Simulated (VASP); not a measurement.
LaAs (strained zincblende), PBE single-point calculation: VASP's output and the unnamed code's

POSCAR

```
La As
 1.0000000000000000
     0.0000000000000000    3.3661302446999999    3.4603535442000002
     3.3661302446999999    0.0000000000000000    3.4603535442000002
     3.3661302446999999    3.3661302446999999    0.0000000000000000
 La  As
   1   1
Cartesian
  0.0000000000000000  0.0000000000000000  0.0000000000000000
  1.6830651223499999  1.6830651223499999  1.7301767721000001
```

VASP ran with the recommended PBE PAW datasets (16 valence electrons in the cell).

From OUTCAR

```
k-points           NKPTS =     30   k-points in BZ     NKDIM =     30   number of bands    NBANDS=     15

   NELECT =      16.0000    total number of electrons

   dimension x,y,z NGX =    36 NGY =   36 NGZ =   36
   dimension x,y,z NGXF=    72 NGYF=   72 NGZF=   72

  energy-cutoff  :      520.00
  volume of cell :       78.42
      direct lattice vectors                 reciprocal lattice vectors
     0.000000000  3.366130245  3.460353544    -0.148538519  0.148538519  0.144493906
     3.366130245  0.000000000  3.460353544     0.148538519 -0.148538519  0.144493906
     3.366130245  3.366130245  0.000000000     0.148538519  0.148538519 -0.144493906

 k-points in reciprocal lattice and weights: KPOINTS created by Atomic Simulation Env
   0.00000000  0.00000000  0.00000000       0.005
   0.16666667  0.00000000  0.00000000       0.037
   0.33333333  0.00000000  0.00000000       0.037
   0.50000000 -0.00000000  0.00000000       0.019
   0.16666667  0.16666667  0.00000000       0.009
   0.33333333  0.16666667  0.00000000       0.037
   0.50000000  0.16666667  0.00000000       0.037
  -0.33333333  0.16666667  0.00000000       0.037
   ...

 E-fermi :   3.7588

 k-point     1 :       0.0000    0.0000    0.0000
  band No.  band energies     occupation
      1     -28.8576      2.00000
      2     -12.5260      2.00000
      3     -12.5260      2.00000
      4     -12.5241      2.00000
      5      -5.7544      2.00000
      6       2.0672      2.00000
      7       2.1050      2.00000
      8       2.1050      2.00000
      9       4.8149      0.00000
     10       5.8594      0.00000
     11       5.8774      0.00000
     12       5.8774      0.00000
     13       6.0153      0.00000
     14       6.0204      0.00000
     15       6.0204      0.00000

 k-point     2 :       0.1667    0.0000    0.0000
  band No.  band energies     occupation
      1     -28.8548      2.00000
      2     -12.5932      2.00000
      3     -12.5331      2.00000
      4     -12.5328      2.00000
      5      -5.6238      2.00000
      6       1.9097      2.00000
      7       2.1826      2.00000
      8       2.2155      2.00000
      9       5.2488      0.00000
     10       5.7450      0.00000
     11       5.8070      0.00000
     12       5.8550      0.00000
     13       5.9669      0.00000
     14       5.9790      0.00000
     15       6.0202      0.00000

 k-point     3 :       0.3333    0.0000    0.0000
  band No.  band energies     occupation
      1     -28.8491      2.00000
      2     -12.7223      2.00000
      3     -12.5497      2.00000
      4     -12.5464      2.00000
      5      -5.3811      2.00000
      6       1.9036      2.00000
      7       2.3569      2.00000
      8       2.4173      2.00000
      9       5.5484      0.00000
     10       5.7031      0.00000
     11       5.7382      0.00000
     12       5.8260      0.00000
     13       5.9721      0.00000
     14       5.9752      0.00000
     15       6.0230      0.00000

 k-point     4 :       0.5000   -0.0000    0.0000
  band No.  band energies     occupation
      1     -28.8463      2.00000
      2     -12.7840      2.00000
      3     -12.5579      2.00000
      4     -12.5531      2.00000
      5      -5.2701      2.00000
      6       2.0738      2.00000
      7       2.4230      2.00000
      8       2.5026      2.00000
      9       5.5628      0.00000
     10       5.7386      0.00000
     11       5.7528      0.00000
     12       5.7620      0.00000
     13       5.9799      0.00000
     14       5.9828      0.00000
     15       6.0244      0.00000

 k-point     5 :       0.1667    0.1667    0.0000
  band No.  band energies     occupation
      1     -28.8540      2.00000
      2     -12.5973      2.00000
      3     -12.5434      2.00000
      4     -12.5434      2.00000
      5      -5.5780      2.00000
      6       1.7382      2.00000
      7       2.3258      2.00000
      8       2.3258      2.00000
      9       5.2815      0.00000
     10       5.4333      0.00000
     11       5.9000      0.00000
     12       5.9000      0.00000
     13       5.9180      0.00000
     14       6.0368      0.00000
     15       6.0373      0.00000

 k-point     6 :       0.3333    0.1667    0.0000
  band No.  band energies     occupation
      1     -28.8494      2.00000
      2     -12.6934      2.00000
      3     -12.5641      2.00000
      4     -12.5588      2.00000
      5      -5.3705      2.00000
      6       1.6839      2.00000
      7       2.4848      2.00000
      8       2.5614      2.00000
      9       5.1790      0.00000
     10       5.6406      0.00000
     11       5.8337      0.00000
     12       5.8837      0.00000
     13       5.9363      0.00000
     14       6.0023      0.00000
     15       6.0474      0.00000

 ...

  Total        0.1333783      0.1333783      0.0776605      0.0000000      0.0000000      0.0000000
  in kB        2.7251054      2.7251054      1.5867140      0.0000000      0.0000000      0.0000000
  external PRESSURE =       2.3456416 kB  Pullay stress =       0.0000000 kB

 POSITION                                       TOTAL-FORCE (eV/Angst)
 -----------------------------------------------------------------------------------
      0.00000      0.00000      0.00000        -0.000000      0.000000      0.000000
      1.68307      1.68307      1.73018         0.000000     -0.000000     -0.000000
 -----------------------------------------------------------------------------------
    total drift:                               -0.000000     -0.000000      0.000000

  FREE ENERGIE OF THE ION-ELECTRON SYSTEM (eV)
  ---------------------------------------------------
  free  energy   TOTEN  =       -11.7278240770 eV

  energy  without entropy=      -11.7278240770  energy(sigma->0) =      -11.72782408
```

Each program uses its own PAW datasets. VASP's cell holds 16 valence electrons and the unnamed code's 26. The unnamed code's stress includes a Pulay correction; VASP's doesn't.

What does the unnamed code give for the same cell and level of theory?

gap between bands v and c 1.40 eV; least direct gap 1.40 eV; pressure 0.2 GPa.

The unnamed code printed

```
SCF 1 converged in 6 iterations: F = -11108.392767 eV  dr2 = 5.01e-8
  greatest PAW one-centre occupation: 0.999 electrons in one spin orbital (limit 2), on the As atom at site 1 (counted from 0), in its partial waves of l = 2
NSCF: frozen V_eff on 8 k-points
SCF converged after 6 iterations
Free energy (F): -11108.392767 eV
Harris-Foulkes:  -11108.392767 eV  (|F-HF|=5.35e-8)
Internal energy: -11108.392767 eV  (E = F + TS)
E sigma→0 (E₀):  -11108.392767 eV
Fermi energy:    6.926530 eV
--- Per-component energies (eV) ---
  E_band       = -354.747478
  E_kinetic    = 294.573705
  E_local      = -2776.298339  (includes V_loc(G=0)·N_el)
  E_nonlocal   = -574.997229
  E_hartree    = 1379.955270
  E_xc         = -218.202883
  E_vxc        = -226.228739  (∫ρ·V_xc dr)
  E_paw        = -7251.783080  (= ΣΔE_a)
  E_vpaw       = 168.291456  (= ΣTr[D̂ρ^β])
  E_aug_tail   = 0.000007  (compensation charges beyond the density's cutoff)
  E_ewald      = -1961.640217
  E_smearing   = -0.000000  (= −TS)
  E_closure    = -0.000000  (closes the sum)
  Σ components = -11108.392767   (vs F -11108.392767, Δ=0.00e0)
--- Forces (eV/Å), atoms counted from 1 ---
  atom   1  La    -0.00000000     0.00000000     0.00000000
  atom   2  As    -0.00000000     0.00000000     0.00000000
  max |Σ_I F_I| component: 6.94e-17 eV/Å
--- Stress (GPa, compression-positive) ---
        0.272134       0.000000      -0.000000
        0.000000       0.272134       0.000000
       -0.000000       0.000000       0.158628
  P = ⅓ Tr σ = 0.2343 GPa (2.343 kbar)
--- Band table (eV; the first three rows and the last of 30) ---
  k-point 0: bands = ["-27.2267", "-27.2267", "-27.2266", "-27.2198", "-27.2196", "-25.8937", "-9.5513", "-9.5513", "-9.5495", "-2.8211", "5.0134", "5.0510", "5.0510", "7.7391", "8.7430", "8.7600", "8.7600"]
  k-point 1: bands = ["-27.2278", "-27.2267", "-27.2266", "-27.2198", "-27.2196", "-25.8895", "-9.6195", "-9.5586", "-9.5583", "-2.6899", "4.8562", "5.1289", "5.1616", "8.1599", "8.6564", "8.7075", "8.7386"]
  k-point 2: bands = ["-27.2299", "-27.2266", "-27.2265", "-27.2198", "-27.2195", "-25.8812", "-9.7504", "-9.5755", "-9.5721", "-2.4461", "4.8524", "5.3037", "5.3637", "8.4468", "8.6076", "8.6404", "8.7091"]
  k-point 29: bands = ["-27.2323", "-27.2264", "-27.2264", "-27.2198", "-27.2196", "-25.8726", "-9.8288", "-9.6217", "-9.6217", "-2.1510", "4.3131", "6.2057", "6.2057", "7.6629", "8.5731", "8.7085", "8.7769"]
```

The PBE single point behind this (2 atoms in its input) took 43 s (wall time) on one MPI rank of Intel Xeon Platinum 8488C. The command was `mpirun -np 1 vasp_std`. The host was shared with other jobs.
